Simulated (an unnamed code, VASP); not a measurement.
## Cross-check of PtSe2 between VASP and the unnamed code

One calculation is typed for both programs; each brings its own data sets. How far apart do they land? The cell is taken from a series of runs on this material, whose earlier steps may have relaxed, scaled, displaced or heated it; both programs get it as it stands. Other levels of theory on this material are compared in a session of their own.

Program: the unnamed code. Level of theory: plane waves, with VASP 6.6.1 beside it; LDA, spin-orbit coupling. Results are calculated unless marked as measured.

## Step 1: The structure

The cell holds 3 atoms: 1 Pt and 2 Se. Its edges and angles: a = 3.675 Å, b = 3.675 Å, c = 28.400 Å, α = 90.0°, β = 90.0°, γ = 120.0°. Vacuum lies along c.

Coordinates:

```
Pt Se
1.0
     3.67549    0.00000    0.00000
    -1.83775    3.18307    0.00000
     0.00000    0.00000   28.40000
Pt Se
1 2
Direct
  0.00000 0.00000 0.50000
  0.33333 0.66667 0.54537
  0.66667 0.33333 0.45463
```

## Step 2: VASP: single point, LDA, spin-orbit coupling

A single point takes one fixed geometry, so differences don't come from the geometry; what else differs is listed under the comparison.

Lines of VASP's logs that name or quote its potential files are left out.

Input file INCAR:

```
SYSTEM = PtSe2
PREC = Accurate
ENCUT = 400
EDIFF = 1E-06
NELM = 200
ISMEAR = 0
SIGMA = 0.01
LREAL = .FALSE.
ALGO = Normal
GGA = PW92
LNONCOLLINEAR = .TRUE.
MAGMOM = 0 0 0 0 0 0 0 0 0
NBANDS = 34
GGA_COMPAT = .FALSE.
LASPH = .TRUE.
LSORBIT = .TRUE.
LMAXMIX = 4
LORBIT = 11
LWAVE = .FALSE.
LCHARG = .FALSE.
ISIF = 2
LDIPOL = .TRUE.
IDIPOL = 3
DIPOL = 0.5 0.5 0.5
LVHAR = .TRUE.
EFERMI = MIDGAP
NELMDL = -8
KPAR = 2
```

Input file POSCAR:

```
PtSe2
1.0
    3.6754923933      0.0000000000      0.0000000000
   -1.8377461967      3.1830697840      0.0000000000
    0.0000000000      0.0000000000     28.4000000000
Pt Se
1 2
Direct
    0.0000000000      0.0000000000      0.5000000000
    0.3333333333      0.6666666667      0.5453674991
    0.6666666667      0.3333333333      0.4546325009
```

Input file KPOINTS:

```
Automatic mesh
0
Gamma
6 6 1
0 0 0
```

Potentials, in the order of the species: Pt and Se (LDA family, release 64).

The run is started by

```console
mpirun -np 2 vasp_ncl
```

Numbers of over 12 decimals in the logs are rounded to 6 here.

What it wrote:

```text
[banner, memory and clock lines left out]
running    2 mpi-ranks, on    1 nodes
 distrk:  each k-point on    1 cores,    2 groups
 distr:  one band on    1 cores,    1 groups

 POSCAR found type information on POSCAR PtSe
 POSCAR found :  2 types and       3 ions
|                                                                             |
|               ----> ADVICE to this user running VASP <----                  |
|                                                                             |
|     You enforced a specific xc type in the INCAR file but a different       |
|     [... a line on the potential file left out ...]
|     I HOPE YOU KNOW WHAT YOU ARE DOING!                                     |
|                                                                             |

 LDA part: xc-table for (Slater(with rela. corr.)+PW92), standard interpolation
 POSCAR, INCAR and KPOINTS ok, starting setup
 FFT: planning ... GRIDC
 FFT: planning ... GRID_SOFT
 FFT: planning ... GRID
 WAVECAR not read
 entering main loop
       N       E                     dE             d eps       ncg     rms          rms(c)
DAV:   1     0.166459794527E+03    0.16646E+03   -0.58947E+03   500   0.742E+02
DAV:   2     0.589325147125E+01   -0.16057E+03   -0.14790E+03   724   0.162E+02
DAV:   3    -0.175752594181E+02   -0.23469E+02   -0.23189E+02   606   0.712E+01
DAV:   4    -0.181415787373E+02   -0.56632E+00   -0.56316E+00   616   0.128E+01
DAV:   5    -0.181519394127E+02   -0.10361E-01   -0.10328E-01   632   0.165E+00
DAV:   6    -0.181522400356E+02   -0.30062E-03   -0.30051E-03   602   0.282E-01
DAV:   7    -0.181522520387E+02   -0.12003E-04   -0.12002E-04   674   0.502E-02
DAV:   8    -0.181522523983E+02   -0.35961E-06   -0.35959E-06   564   0.645E-03    0.152E+01
DAV:   9    -0.174120287325E+02    0.74022E+00   -0.42155E+00   512   0.200E+01    0.849E+00
DAV:  10    -0.172711524307E+02    0.14088E+00   -0.11658E+00   500   0.111E+01    0.447E+00
DAV:  11    -0.172208109011E+02    0.50342E-01   -0.76011E-02   546   0.239E+00    0.138E+00
DAV:  12    -0.172070669189E+02    0.13744E-01   -0.36702E-02   548   0.186E+00    0.319E-01
DAV:  13    -0.172074164264E+02   -0.34951E-03   -0.50723E-03   550   0.419E-01    0.191E-01
DAV:  14    -0.172073988860E+02    0.17540E-04   -0.33121E-04   540   0.141E-01    0.885E-02
[...]
DAV:  19    -0.172074642699E+02   -0.97785E-05   -0.37295E-07   390   0.228E-03    0.168E-03
DAV:  20    -0.172074818329E+02   -0.17563E-04   -0.24482E-06   410   0.516E-03    0.163E-03
DAV:  21    -0.172074854531E+02   -0.36202E-05   -0.19568E-07   422   0.178E-03    0.651E-04
DAV:  22    -0.172074892064E+02   -0.37533E-05   -0.14040E-07   382   0.110E-03    0.362E-04
DAV:  23    -0.172074908328E+02   -0.16264E-05   -0.30812E-08   390   0.564E-04    0.219E-04
DAV:  24    -0.172074925398E+02   -0.17070E-05   -0.33607E-08   378   0.486E-04    0.149E-04
DAV:  25    -0.172074936085E+02   -0.10686E-05   -0.47720E-08   396   0.461E-04    0.554E-05
DAV:  26    -0.172074938269E+02   -0.21839E-06   -0.31566E-09   414   0.166E-04
   1 F= -.17207494E+02 E0= -.17207494E+02  d E =0.000000E+00  mag=     0.0000     0.0000    -0.0000
```

Parts of OUTCAR (step 2):

```text
ion  position               nearest neighbor table
   1  0.000  0.000  0.500-   2 2.48   3 2.48   3 2.48   2 2.48   3 2.48   2 2.48
   2  0.333  0.667  0.545-   1 2.48   1 2.48   1 2.48
   3  0.667  0.333  0.455-   1 2.48   1 2.48   1 2.48

  LATTYP: Found a hexagonal cell.
 ALAT       =     3.6754923933
 C/A-ratio  =     7.7268558770

 Subroutine GETGRP returns: Found 12 space group operations
 (whereof 12 operations were pure point group operations)

The static configuration has the point symmetry D_3d.

 Found      7 irreducible k-points:

   k-points           NKPTS =      7   k-points in BZ     NKDIM =      7   number of bands    NBANDS=     34

   dimension x,y,z NGX =    24 NGY =   24 NGZ =  192
   dimension x,y,z NGXF=    48 NGYF=   48 NGZF=  384

   ENCUT  =  400.0 eV  29.40 Ry    5.42 a.u.   5.99  5.99 46.31*2*pi/ulx,y,z

   NELECT =      22.0000    total number of electrons

 k-points in reciprocal lattice and weights: Automatic mesh
   0.00000000  0.00000000  0.00000000       0.028
   0.16666667 -0.00000000  0.00000000       0.167
   0.33333333  0.00000000  0.00000000       0.167
   0.50000000 -0.00000000  0.00000000       0.083
   0.16666667  0.16666667  0.00000000       0.167
   0.33333333  0.16666667  0.00000000       0.333
   0.33333333  0.33333333  0.00000000       0.056

 dipolmoment           0.000000      0.000000     -0.000000 electrons x Angstroem

 average (electrostatic) potential at core
       1 -78.1407       2 -68.0043       3 -68.0043

 E-fermi :  -2.8922

 k-point     1 :       0.0000    0.0000    0.0000
  band No.  band energies     occupation
    ...
     18      -4.6425      1.00000
     19      -4.0116      1.00000
     20      -4.0116      1.00000
     21      -3.6233      1.00000
     22      -3.6233      1.00000
     23      -0.7327      0.00000
     24      -0.7327      0.00000
     25      -0.6803      0.00000
     26      -0.6803      0.00000
     27       0.7749      0.00000
    ...

 k-point     2 :       0.1667   -0.0000    0.0000
  band No.  band energies     occupation
    ...
     18      -4.3399      1.00000
     19      -3.9638      1.00000
     20      -3.9638      1.00000
     21      -3.7661      1.00000
     22      -3.7661      1.00000
     23      -2.1611      0.00000
     24      -2.1611      0.00000
     25      -1.0655      0.00000
     26      -1.0655      0.00000
     27       1.6431      0.00000
    ...

 k-point     3 :       0.3333    0.0000    0.0000
  band No.  band energies     occupation
    ...
     18      -5.3414      1.00000
     19      -4.8054      1.00000
     20      -4.8054      1.00000
     21      -4.2938      1.00000
     22      -4.2938      1.00000
     23      -1.9871      0.00000
     24      -1.9871      0.00000
     25      -1.1099      0.00000
     26      -1.1099      0.00000
     27       1.0903      0.00000
    ...

  Total        0.1625954      0.1625954      0.1407785     -0.0000000      0.0000000     -0.0000000
  in kB        0.7840411      0.7840411      0.6788390     -0.0000000      0.0000000     -0.0000000
  external PRESSURE =       0.7489737 kB  Pullay stress =       0.0000000 kB

  energy-cutoff  :      400.00
  volume of cell :      332.26
      direct lattice vectors                 reciprocal lattice vectors
     3.675492393  0.000000000  0.000000000     0.272072390  0.157081068  0.000000000
    -1.837746197  3.183069784  0.000000000     0.000000000  0.314162135  0.000000000
     0.000000000  0.000000000 28.400000000     0.000000000  0.000000000  0.035211268

 POSITION                                       TOTAL-FORCE (eV/Angst)
 -----------------------------------------------------------------------------------
      0.00000      0.00000     14.20000        -0.000000      0.000000      0.000000
     -0.00000      2.12205     15.48844        -0.000000      0.000000      0.064536
      1.83775      1.06102     12.91156         0.000000      0.000000     -0.064536
 -----------------------------------------------------------------------------------
    total drift:                                0.000000     -0.000000      0.000000

  FREE ENERGIE OF THE ION-ELECTRON SYSTEM (eV)
  ---------------------------------------------------
  free  energy   TOTEN  =       -17.2074938269 eV

  energy  without entropy=      -17.2074938269  energy(sigma->0) =      -17.20749383

 vacuum level on the upper side and lower side of the slab         2.092         2.092

 Spin-Orbit-Coupling matrix elements
 Ion:    1  E_soc:     -0.7445063
 Ion:    2  E_soc:     -0.0312860
 Ion:    3  E_soc:     -0.0312860

 total charge
# of ion       s       p       d       tot
------------------------------------------
    1        0.701   0.761   8.025   9.486
    2        1.480   2.271   0.063   3.815
    3        1.480   2.271   0.063   3.815
--------------------------------------------------
tot          3.662   5.302   8.151  17.115

 magnetization (x)
# of ion       s       p       d       tot
------------------------------------------
    1        0.000   0.000   0.000   0.000
    2        0.000  -0.000   0.000  -0.000
    3        0.000  -0.000   0.000  -0.000
--------------------------------------------------
tot          0.000  -0.000   0.000  -0.000

 magnetization (y)
# of ion       s       p       d       tot
------------------------------------------
    1        0.000   0.000   0.000   0.000
    2        0.000  -0.000  -0.000  -0.000
    3       -0.000  -0.000  -0.000  -0.000
--------------------------------------------------
tot          0.000  -0.000  -0.000  -0.000

 magnetization (z)
# of ion       s       p       d       tot
------------------------------------------
    1        0.000  -0.000  -0.000  -0.000
    2        0.000   0.000   0.000   0.000
    3        0.000   0.000   0.000   0.000
--------------------------------------------------
tot          0.000  -0.000  -0.000  -0.000

[... 3 further parts left out ...]
```

(Continued in part 2 of 2.)

[Lines on the potential files, build, host, timing and source positions are cut from VASP's logs without a mark.]

[Logs are printed without paths, hosts, clocks, repeated set-up lines and the standing remarks that a program may print on its own settings, such as how far it seeks lower states.]

[Hosts, paths, dates, database ids (printed as entryN), source tags and the programs' standing remarks are cut or masked in the printed files.]

[VASP runs that did not converge can be left out without a line of their own.]
